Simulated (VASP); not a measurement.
# Na2YAuI6: cell size against the level of theory, part 2 of 3

Wanted: equilibrium cells of Na2YAuI6 at many levels, with their cost. The cell is invented: it takes the structure of a Materials Project entry for K2InAuI6 (space group 225 there), with some of its atoms replaced by other elements, volume scaled by an estimate. It may not be a known or stable phase.

VASP 6.6.1, plane waves and PAW; the level of theory is named at each step.

So far. Step 2 (Relaxation with PBE): It ends with a largest force of 0.009 eV/Å and a pressure of 0.01 GPa. The conventional cell has a = 11.996 Å.

## Step 3: Relaxation with LDA

This step: LDA; plane waves and PAW (Au, I, Y_sv, Na_pv); invented cell (VASP 6.6.1).

LDA, the lowest rung, knows the local density alone.

INCAR reads:

```
SYSTEM = Na2YAuI6
PREC = Accurate
ENCUT = 520
EDIFF = 1E-06
NELM = 100
ISMEAR = -1
SIGMA = 0.05
LREAL = .FALSE.
ALGO = Normal
GGA = CA
LORBIT = 11
LWAVE = .FALSE.
LCHARG = .FALSE.
KPAR = 4
IBRION = 2
NSW = 60
ISIF = 3
EDIFFG = -0.01
```

POSCAR reads:

```
Na2YAuI6
1.0
    0.0000000000      5.7606010000      5.7606010000
    5.7606010000      0.0000000000      5.7606010000
    5.7606010000      5.7606010000      0.0000000000
Au I Y Na
1 6 1 2
Direct
    0.5000000000      0.5000000000      0.5000000000
    0.7478780000      0.2521220000      0.2521220000
    0.2521220000      0.2521220000      0.7478780000
    0.2521220000      0.7478780000      0.7478780000
    0.2521220000      0.7478780000      0.2521220000
    0.7478780000      0.2521220000      0.7478780000
    0.7478780000      0.7478780000      0.2521220000
    0.0000000000      0.0000000000      0.0000000000
    0.7500000000      0.7500000000      0.7500000000
    0.2500000000      0.2500000000      0.2500000000
```

KPOINTS reads:

```
Automatic mesh
0
Gamma
4 4 4
0 0 0
```

PAW data sets: Au, I, Y_sv and Na_pv (PBE family, release 64).

Started as:

```sh
mpirun -np 4 vasp_std
```

The log of the run:

```text
[banner, memory and clock lines left out]
running    4 mpi-ranks, on    1 nodes
 distrk:  each k-point on    1 cores,    4 groups
 distr:  one band on    1 cores,    1 groups

 POSCAR found type information on POSCAR AuI Y Na
 POSCAR found :  4 types and      10 ions
|                                                                             |
|               ----> ADVICE to this user running VASP <----                  |
|                                                                             |
|     You enforced a specific xc type in the INCAR file but a different       |
|     [... a line on the potential file left out ...]
|     I HOPE YOU KNOW WHAT YOU ARE DOING!                                     |
|                                                                             |

 LDA part: xc-table for (Slater(with rela. corr.)+CA(PZ))
 , standard interpolation
 POSCAR, INCAR and KPOINTS ok, starting setup
 FFT: planning ... GRIDC
 FFT: planning ... GRID_SOFT
 FFT: planning ... GRID
 WAVECAR not read
 entering main loop
       N       E                     dE             d eps       ncg     rms          rms(c)
DAV:   1     0.594609579159E+03    0.59461E+03   -0.33118E+04   744   0.148E+03
DAV:   2     0.303688479167E+02   -0.56424E+03   -0.54609E+03   886   0.315E+02
DAV:   3    -0.323232391112E+02   -0.62692E+02   -0.61564E+02   920   0.109E+02
DAV:   4    -0.358624231977E+02   -0.35392E+01   -0.35251E+01  1188   0.235E+01
DAV:   5    -0.359611430434E+02   -0.98720E-01   -0.98600E-01  1078   0.363E+00    0.340E+01
DAV:   6    -0.347394742042E+02    0.12217E+01   -0.28999E+00   802   0.103E+01    0.225E+01
DAV:   7    -0.345867239630E+02    0.15275E+00   -0.24965E+00   962   0.552E+00    0.439E+00
DAV:   8    -0.345213892911E+02    0.65335E-01   -0.27112E-01   932   0.225E+00    0.167E+00
DAV:   9    -0.345136643079E+02    0.77250E-02   -0.69706E-02   942   0.102E+00    0.640E-01
DAV:  10    -0.345130618765E+02    0.60243E-03   -0.38137E-03  1012   0.272E-01    0.244E-01
DAV:  11    -0.345124288089E+02    0.63307E-03   -0.65683E-04  1004   0.123E-01    0.589E-02
DAV:  12    -0.345122866562E+02    0.14215E-03   -0.28896E-04  1116   0.732E-02    0.580E-02
DAV:  13    -0.345122772447E+02    0.94115E-05   -0.37949E-05   958   0.268E-02    0.811E-03
DAV:  14    -0.345122767268E+02    0.51789E-06   -0.33518E-06   832   0.775E-03
   1 F= -.34512277E+02 E0= -.34512273E+02  d E =-.345123E+02
 curvature:   0.00 expect dE= 0.000E+00 dE for cont linesearch  0.000E+00
 trial: gam= 0.00000 g(F)=  0.729E-02 g(S)=  0.761E-01 ort = 0.000E+00 (trialstep = 0.100E+01)
 search vector abs. value=  0.834E-01
 bond charge predicted
       N       E                     dE             d eps       ncg     rms          rms(c)
DAV:   1    -0.350356566637E+02   -0.52338E+00   -0.11566E+01   778   0.209E+01    0.517E+00
DAV:   2    -0.346538265405E+02    0.38183E+00   -0.10915E+00   946   0.643E+00    0.213E+00
DAV:   3    -0.345640044719E+02    0.89822E-01   -0.23870E-01   944   0.239E+00    0.144E+00
DAV:   4    -0.345507215877E+02    0.13283E-01   -0.59927E-02  1140   0.105E+00    0.893E-01
DAV:   5    -0.345505721439E+02    0.14944E-03   -0.16042E-02  1048   0.625E-01    0.545E-01
DAV:   6    -0.345509118564E+02   -0.33971E-03   -0.29393E-03  1080   0.243E-01    0.186E-01
DAV:   7    -0.345508551225E+02    0.56734E-04   -0.58593E-04  1228   0.124E-01    0.105E-01
DAV:   8    -0.345508645389E+02   -0.94164E-05   -0.17004E-04   864   0.682E-02    0.727E-02
DAV:   9    -0.345508605735E+02    0.39654E-05   -0.83201E-05   896   0.569E-02    0.177E-02
DAV:  10    -0.345508615684E+02   -0.99490E-06   -0.10171E-05   826   0.124E-02    0.153E-02
DAV:  11    -0.345508614950E+02    0.73429E-07   -0.54787E-07   476   0.439E-03
   2 F= -.34550861E+02 E0= -.34550859E+02  d E =-.385848E-01
[...]
3 F= -.34550988E+02 E0= -.34550986E+02  d E =-.387114E-01
[...]
4 F= -.34550977E+02 E0= -.34550974E+02  d E =-.386998E-01
[...]
5 F= -.34551187E+02 E0= -.34551185E+02  d E =-.210602E-03
 trial-energy change:   -0.000211  1 .order   -0.000212   -0.000294   -0.000130
 step:   1.7785(harm=  1.7785)  dis= 0.00271  next Energy=   -34.551240 (dE=-0.264E-03)
 bond charge predicted
       N       E                     dE             d eps       ncg     rms          rms(c)
DAV:   1    -0.345512807539E+02   -0.93448E-04   -0.83465E-03   754   0.380E-01    0.714E-02
DAV:   2    -0.345512607498E+02    0.20004E-04   -0.52247E-04   824   0.108E-01    0.659E-02
DAV:   3    -0.345512483418E+02    0.12408E-04   -0.29868E-05   874   0.265E-02    0.404E-02
DAV:   4    -0.345512411511E+02    0.71907E-05   -0.23271E-05   988   0.183E-02    0.110E-02
DAV:   5    -0.345512412635E+02   -0.11237E-06   -0.56754E-06   914   0.960E-03
   6 F= -.34551241E+02 E0= -.34551239E+02  d E =-.264702E-03
 curvature:  -0.92 expect dE=-0.172E-04 dE for cont linesearch -0.348E-07
 trial: gam=-0.04909 g(F)=  0.649E-06 g(S)=  0.181E-04 ort = 0.341E-05 (trialstep = 0.115E+01)
 search vector abs. value=  0.192E-04
 reached required accuracy - stopping structural energy minimisation
```

Elapsed: 5.2 min, on 4 MPI ranks of AMD EPYC 7R43, shared host; peak memory 2.1 GiB.

Parts of OUTCAR (step 3):

```text
The static configuration has the point symmetry O_h .

 Found      8 irreducible k-points:

   NELECT =      78.0000    total number of electrons

 E-fermi :   2.7241

 k-point     1 :       0.0000    0.0000    0.0000
  band No.  band energies     occupation
    ...
     35       1.3949      2.00000
     36       1.3949      2.00000
     37       1.4481      2.00000
     38       1.4481      2.00000
     39       1.4481      2.00000
     40       3.1688      0.00027
     41       3.6870      0.00000
     42       3.9005      0.00000
     43       4.4709      0.00000
     44       4.4709      0.00000
    ...

 k-point     2 :       0.2500    0.0000    0.0000
  band No.  band energies     occupation
    ...
     35       1.1939      2.00000
     36       1.1939      2.00000
     37       1.2969      2.00000
     38       1.8435      2.00000
     39       1.8435      2.00000
     40       3.7024      0.00000
     41       4.1551      0.00000
     42       4.2969      0.00000
     43       4.5882      0.00000
     44       4.5882      0.00000
    ...

  Total       -0.0353873     -0.0353873     -0.0353873      0.0000000     -0.0000000      0.0000000
  in kB       -0.1437834     -0.1437834     -0.1437834      0.0000000     -0.0000000      0.0000000
  external PRESSURE =      -0.1437834 kB  Pullay stress =       0.0000000 kB

  energy-cutoff  :      520.00
  volume of cell :      394.32
      direct lattice vectors                 reciprocal lattice vectors
    -0.000000000  5.820226640  5.820226640    -0.085907308  0.085907308  0.085907308
     5.820226640  0.000000000  5.820226640     0.085907308 -0.085907308  0.085907308
     5.820226640  5.820226640  0.000000000     0.085907308  0.085907308 -0.085907308

 POSITION                                       TOTAL-FORCE (eV/Angst)
 -----------------------------------------------------------------------------------
      5.82023      5.82023      5.82023         0.000000      0.000000     -0.000000
      2.94497      5.82023      5.82023        -0.001497      0.000000     -0.000000
      5.82023      5.82023      2.94497         0.000000      0.000000     -0.001497
      8.69548      5.82023      5.82023         0.001497      0.000000     -0.000000
      5.82023      2.94497      5.82023         0.000000     -0.001497     -0.000000
      5.82023      8.69548      5.82023         0.000000      0.001497     -0.000000
      5.82023      5.82023      8.69548         0.000000      0.000000      0.001497
      0.00000      0.00000      0.00000         0.000000      0.000000     -0.000000
      8.73034      8.73034      8.73034         0.000000      0.000000     -0.000000
      2.91011      2.91011      2.91011        -0.000000      0.000000     -0.000000
 -----------------------------------------------------------------------------------
    total drift:                               -0.000000     -0.000000     -0.000000

  FREE ENERGIE OF THE ION-ELECTRON SYSTEM (eV)
  ---------------------------------------------------
  free  energy   TOTEN  =       -34.5512412635 eV

  energy  without entropy=      -34.5512363542  energy(sigma->0) =      -34.55123881

 total charge
# of ion       s       p       d       f       tot
--------------------------------------------------
    1        0.427   0.246   8.956   0.000   9.629
    2        1.510   2.785   0.019   0.000   4.314
    3        1.510   2.785   0.019   0.000   4.314
    4        1.510   2.785   0.019   0.000   4.314
    5        1.510   2.785   0.019   0.000   4.314
    6        1.510   2.785   0.019   0.000   4.314
    7        1.510   2.785   0.019   0.000   4.314
    8        2.198   6.366   0.962   0.059   9.585
    9        0.012   5.953   0.000   0.000   5.965
   10        0.012   5.953   0.000   0.000   5.965
--------------------------------------------------
tot         11.708  35.228  10.034   0.059  57.028

[... 8 parts as in an earlier step ...]

[... 5 further parts left out ...]
```

The PAW data sets were made with PBE, though LDA sets exist; this is a small mismatch.

Step by step:

```tsv
step	energy less that of the first step (eV)	largest force (eV/Å)	pressure (GPa)	volume (Å³)
1	0.0000	0.1587	0.96	382.33
2	-0.0386	0.0228	-0.07	395.16
3	-0.0387	0.0300	-0.01	394.42
4	-0.0387	0.0275	-0.04	394.66
5	-0.0389	0.0115	-0.02	394.47
6	-0.0390	0.0015	-0.01	394.32
```

```tsv
conventional cell, symmetrised	before	after	change
a (Å)	11.521	11.640	+1.0 %
b (Å)	11.521	11.640	+1.0 %
c (Å)	11.521	11.640	+1.0 %
volume (Å³/atom)	38.23	39.43	+3.1 %
```

The atoms that moved most (Å, as changes of fractional coordinates times the final cell):

```tsv
atom	dx	dy	dz	length
I2	0.010	0.000	0.000	0.010
I3	0.000	0.000	0.010	0.010
I4	-0.010	0.000	0.000	0.010
I5	0.000	0.010	0.000	0.010
I7	0.000	0.000	-0.010	0.010
I6	0.000	-0.010	0.000	0.010
```

The relaxed structure:

```
Au I Y Na
1.0
     0.00000    5.82023    5.82023
     5.82023    0.00000    5.82023
     5.82023    5.82023    0.00000
Au I Y Na
1 6 1 2
Direct
  0.50000 0.50000 0.50000
  0.74701 0.25299 0.25299
  0.25299 0.25299 0.74701
  0.25299 0.74701 0.74701
  0.25299 0.74701 0.25299
  0.74701 0.25299 0.74701
  0.74701 0.74701 0.25299
  0.00000 0.00000 0.00000
  0.75000 0.75000 0.75000
  0.25000 0.25000 0.25000
```

This step gave:

| Item | Value |
| --- | --- |
| free energy (TOTEN) | -34.55 eV |
| Fermi energy | 2.724 eV |
| pressure | -0.01438 GPa |
| SCF cycles over all ionic steps | 47 |
| gap on the k-mesh | 1.029 eV |
| least direct gap on the k-mesh | 1.721 eV |

It ends at 39.43 Å³/atom, +3.1 % from the start, with -0.01 GPa left. The conventional cell has a = 11.640 Å.

## Step 4: Relaxation with PBEsol

This step: PBEsol; plane waves and PAW (Au, I, Y_sv, Na_pv); invented cell (VASP 6.6.1).

PBEsol restores the gradient expansion of exchange and is tuned for the cells of solids.

Changes to INCAR since step 3:

```diff
@@ -9,3 +9,3 @@
 ALGO = Normal
-GGA = CA
+GGA = PS
 LORBIT = 11
```

POSCAR is that of step 3.

KPOINTS is that of step 3.

Started as:

```sh
mpirun -np 4 vasp_std
```

The log of the run:

```text
[banner, memory and clock lines left out]
running    4 mpi-ranks, on    1 nodes
[...]
[... a notice as in an earlier step ...]

 LDA part: xc-table for (Slater+PW92), standard interpolation
 POSCAR, INCAR and KPOINTS ok, starting setup
[...]
entering main loop
       N       E                     dE             d eps       ncg     rms          rms(c)
DAV:   1     0.597493148420E+03    0.59749E+03   -0.33154E+04   752   0.148E+03
DAV:   2     0.329431153465E+02   -0.56455E+03   -0.54594E+03   886   0.313E+02
DAV:   3    -0.299160975234E+02   -0.62859E+02   -0.61794E+02   920   0.109E+02
DAV:   4    -0.333786883442E+02   -0.34626E+01   -0.34480E+01  1210   0.234E+01
[...]
DAV:  12    -0.321626635926E+02    0.13255E-04   -0.45131E-04  1092   0.976E-02    0.658E-02
DAV:  13    -0.321626570536E+02    0.65390E-05   -0.82047E-05   936   0.427E-02    0.148E-02
DAV:  14    -0.321626570346E+02    0.19006E-07   -0.47832E-06   858   0.106E-02
   1 F= -.32162657E+02 E0= -.32162655E+02  d E =-.321627E+02
[... from here on, the cycles between the ionic steps are left out ...]
   2 F= -.32303207E+02 E0= -.32303206E+02  d E =-.140550E+00
   3 F= -.32303327E+02 E0= -.32303325E+02  d E =-.140669E+00
   4 F= -.32303431E+02 E0= -.32303429E+02  d E =-.104275E-03
   5 F= -.32303472E+02 E0= -.32303470E+02  d E =-.145035E-03
[...]
reached required accuracy - stopping structural energy minimisation
```

Run time: 4.3 min. Hardware: 4 MPI ranks; peak memory 2.9 GiB; 17 min of CPU time.

Parts of OUTCAR (step 4):

```text
  Total        0.0007714      0.0007714      0.0007714     -0.0000000      0.0000000      0.0000000
  in kB        0.0030348      0.0030348      0.0030348     -0.0000000      0.0000000      0.0000000
  external PRESSURE =       0.0030348 kB  Pullay stress =       0.0000000 kB

 POSITION                                       TOTAL-FORCE (eV/Angst)
 -----------------------------------------------------------------------------------
      5.88316      5.88316      5.88316         0.000000      0.000000      0.000000
      2.97172      5.88316      5.88316        -0.000107      0.000000      0.000000
      5.88316      5.88316      2.97172         0.000000      0.000000     -0.000107
      8.79461      5.88316      5.88316         0.000107      0.000000      0.000000
      5.88316      2.97172      5.88316         0.000000     -0.000107      0.000000
      5.88316      8.79461      5.88316         0.000000      0.000107      0.000000
      5.88316      5.88316      8.79461         0.000000      0.000000      0.000107
      0.00000      0.00000      0.00000         0.000000      0.000000      0.000000
      8.82474      8.82474      8.82474         0.000000      0.000000      0.000000
      2.94158      2.94158      2.94158         0.000000      0.000000      0.000000
 -----------------------------------------------------------------------------------
    total drift:                               -0.000000     -0.000000     -0.000000

  FREE ENERGIE OF THE ION-ELECTRON SYSTEM (eV)
  ---------------------------------------------------
  free  energy   TOTEN  =       -32.3034715608 eV

  energy  without entropy=      -32.3034688860  energy(sigma->0) =      -32.30347022

[... 2 parts as in an earlier step ...]

[... 2 further parts left out ...]
[key lines of the parts left out:]
E-fermi :   2.5919
```

The PAW data sets were made with PBE, which is usual practice but a small mismatch for other functionals.

Relaxation path:

```tsv
step	energy less that of the first step (eV)	largest force (eV/Å)	pressure (GPa)	volume (Å³)
1	0.0000	0.1533	1.89	382.33
2	-0.1405	0.0260	-0.04	407.83
3	-0.1407	0.0213	0.01	407.05
4	-0.1408	0.0112	0.00	407.14
5	-0.1408	0.0001	0.00	407.25
```

```tsv
conventional cell, symmetrised	before	after	change
a (Å)	11.521	11.766	+2.1 %
b (Å)	11.521	11.766	+2.1 %
c (Å)	11.521	11.766	+2.1 %
volume (Å³/atom)	38.23	40.73	+6.5 %
```

Final coordinates:

```xyz
10
Lattice="0.0000 5.8832 5.8832 5.8832 0.0000 5.8832 5.8832 5.8832 0.0000" Properties=species:S:1:pos:R:3 pbc="T T T"
Au    5.8832    5.8832    5.8832
I     2.9717    5.8832    5.8832
I     5.8832    5.8832    2.9717
I     8.7946    5.8832    5.8832
I     5.8832    2.9717    5.8832
I     5.8832    8.7946    5.8832
I     5.8832    5.8832    8.7946
Y     0.0000    0.0000    0.0000
Na    8.8247    8.8247    8.8247
Na    2.9416    2.9416    2.9416
```

It ends at 40.73 Å³/atom, +6.5 % from the start, with 0.00 GPa left. The conventional cell has a = 11.766 Å.

## Step 5: Relaxation with r2SCAN

This step: r2SCAN; plane waves and PAW (Au, I, Y_sv, Na_pv); invented cell (VASP 6.6.1).

r2SCAN adds the kinetic-energy density, costs more than a GGA and is run with LASPH.

Changes to INCAR since step 4:

```diff
@@ -9,3 +9,4 @@
 ALGO = Normal
-GGA = PS
+METAGGA = R2SCAN
+LASPH = .TRUE.
 LORBIT = 11
```

POSCAR is that of step 4.

KPOINTS is that of step 4.

Started as:

```sh
mpirun -np 4 vasp_std
```

The log of the run:

```text
[banner, memory and clock lines left out]
running    4 mpi-ranks, on    1 nodes
[...]
[... a notice as in an earlier step ...]

 LDA part: xc-table for (None), standard interpolation
 POSCAR, INCAR and KPOINTS ok, starting setup
[...]
entering main loop
       N       E                     dE             d eps       ncg     rms          rms(c)
DAV:   1     0.397857969643E+03    0.39786E+03   -0.34051E+04   744   0.152E+03
DAV:   2    -0.182543478330E+03   -0.58040E+03   -0.56121E+03   888   0.324E+02
DAV:   3    -0.247089547304E+03   -0.64546E+02   -0.63369E+02   952   0.112E+02
DAV:   4    -0.250751967419E+03   -0.36624E+01   -0.36443E+01  1234   0.228E+01
[...]
DAV:  14    -0.234907283449E+03    0.11785E-05   -0.15393E-04   844   0.610E-02    0.280E-02
DAV:  15    -0.234907271262E+03    0.12187E-04   -0.55671E-05   918   0.383E-02    0.368E-02
DAV:  16    -0.234907271463E+03   -0.20054E-06   -0.48505E-06   768   0.119E-02
   1 F= -.23490727E+03 E0= -.23490727E+03  d E =-.234907E+03
[... from here on, the cycles between the ionic steps are left out ...]
   2 F= -.23531610E+03 E0= -.23531610E+03  d E =-.408828E+00
   3 F= -.23531696E+03 E0= -.23531696E+03  d E =-.409692E+00
   4 F= -.23531683E+03 E0= -.23531683E+03  d E =-.409560E+00
[...]
hard stop encountered!  aborting job ...
[...]
|     The electronic self-consistency was not achieved in the given           |
[...]
soft stop encountered!  aborting job ...
   5 F= -.23532107E+03 E0= -.23532107E+03  d E =-.382081E-07
 deleting file STOPCAR
```

The job ended after 16 min (4 MPI ranks; peak memory 3.2 GiB).

The run was stopped at its time limit, by a STOPCAR file.

By then 4 ionic steps had been finished.

More ranks or a longer limit would be the way on, or going on from the last geometry.

(Continued in part 3 of 3.)

[Lines on the potential files, build, host, timing and source positions are cut from VASP's logs without a mark.]

[Logs are printed without paths, hosts, clocks, repeated set-up lines and the standing remarks that a program may print on its own settings, such as how far it seeks lower states.]

[Hosts, paths, dates, database ids (printed as entryN), source tags and the programs' standing remarks are cut or masked in the printed files.]

[A measured line is paired with the nearest computed mode of its activity, which favours agreement.]

[In band tables of VASP the shares of atoms and orbitals are scaled to a sum of 1 inside the atoms' spheres.]
